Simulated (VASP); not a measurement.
## Ti3NO3 (a cell with a defect): relaxation of cell and atoms with LDA

Ti3NO3 (a cell with a defect):

```
Ti N O
1.0
     4.24000    0.00000    0.00000
     0.00000    4.24000    0.00000
     0.00000    0.00000    4.24000
Ti N O
3 1 3
Direct
  0.00000 0.50000 0.50000
  0.50000 0.00000 0.50000
  0.50000 0.50000 0.00000
  0.50000 0.50000 0.50000
  0.50000 0.00000 0.00000
  0.00000 0.50000 0.00000
  0.00000 0.00000 0.50000
```

The cell was built by a generator and needn't be a form met in nature.

```yaml
Program: VASP 6.6.1
Task: relaxation of cell and atoms
Functional: LDA
Potentials_or_basis: VASP PAW LDA potentials, release 64 (Ti_sv, N, O)
Cutoff: 600 eV
k_mesh: 10 × 10 × 10
Occupations: methfessel-paxton, width 0.2 eV
Spin: no spin polarisation
Further_INCAR_settings: ALGO = Normal; EDIFF = 1e-07; IBRION = 2; EDIFFG = -0.005; NSW = 60; ISIF = 3
```

```
Relaxed volume                         : 9.55 Å³/atom
Relaxed cell                           : a = 4.059 Å, b = 4.059 Å, c = 4.059 Å, α = 90.00°, β = 90.00°, γ = 90.00°
Space group after relaxing (to 0.05 Å) : Pm-3m (No. 221)
Energy gained by relaxing              : 130.8 meV/atom
Ionic steps                            : 7
Pressure after relaxing                : 0.0 GPa
Band gap on the k mesh                 : none (metal or under the smearing width)
```

The path:
```tsv
step	energy change (eV)	largest force (eV/Å)	pressure (GPa)	volume (Å³)
1	0.0000	0.0000	-27.91	76.23
2	0.7397	0.0000	62.57	57.15
3	-0.9139	0.0000	-1.37	67.21
4	-0.9152	0.0000	-0.26	66.94
5	-0.9151	0.0000	0.50	66.76
6	-0.9150	0.0000	-0.59	67.02
7	-0.9153	0.0000	-0.01	66.88
```

Final structure:
```cif
data_structure
_symmetry_space_group_name_H-M 'P 1'
_symmetry_Int_Tables_number 1
_cell_length_a 4.0591
_cell_length_b 4.0591
_cell_length_c 4.0591
_cell_angle_alpha 90.000
_cell_angle_beta 90.000
_cell_angle_gamma 90.000
_cell_volume 66.88
loop_
_atom_site_label
_atom_site_type_symbol
_atom_site_fract_x
_atom_site_fract_y
_atom_site_fract_z
_atom_site_occupancy
Ti1 Ti 0.00000 0.50000 0.50000 1
Ti2 Ti 0.50000 0.00000 0.50000 1
Ti3 Ti 0.50000 0.50000 0.00000 1
N1 N 0.50000 0.50000 0.50000 1
O1 O 0.50000 0.00000 0.00000 1
O2 O 0.00000 0.50000 0.00000 1
O3 O 0.00000 0.00000 0.50000 1
```

Levels at points of the mesh, in eV from the Fermi level:
```tsv
k point	band 27	band 28	band 29	band 30	band 31	band 32
(0.00, 0.00, 0.00)	-3.26	-3.26	-2.89	-2.89	-2.89	0.30
(0.50, 0.00, 0.00)	-4.14	-4.14	-2.53	-0.25	0.43	0.43
(0.50, 0.50, 0.00)	-5.61	-3.30	0.75	0.77	0.77	0.97
(0.50, 0.50, 0.50)	-3.75	-3.75	1.54	1.54	1.54	1.84
```

It took 2.3 min on 4 MPI ranks on Intel(R) Xeon(R) 6975P-C (Granite Rapids) (shared host), peak memory 0.28 GiB a rank.

Caveat: an odd number of electrons without spin polarisation forces a metal; a magnetic or distorted state may lie lower; semilocal functionals often make such compounds metallic where correlation or magnetic order opens a gap, which also shifts bond lengths.
